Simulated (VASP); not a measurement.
Given:

```
CELL_PARAMETERS angstrom
      0.00000     2.23110     2.23110
      2.23110     0.00000     2.23110
      2.23110     2.23110     0.00000
ATOMIC_POSITIONS crystal
  Nb 0.00000 0.00000 0.00000
  N  0.50000 0.50000 0.50000
```

Method: PBE GGA, VASP's PBE PAW potentials (set 64) (plane waves; VASP). Settings: 520 eV cut-off, 14×14×14 Γ-centred mesh, first-order Methfessel-Paxton smearing of 0.10 eV, potentials Nb_sv N.

Task: Give the stress tensor in GPa (positive for a compressed cell).

Result: 
```
-8.46   0.00   0.00
 0.00  -8.46   0.00
 0.00   0.00  -8.46
```
The pressure is its mean diagonal, -8.46 GPa.

The compound is NbN in the rock salt structure, the cubic δ form, which competes with hexagonal ones. This cell is one point of a volume scan, at 1.03 of the reference volume. VASP warned that the highest band is occupied, so more bands are needed.
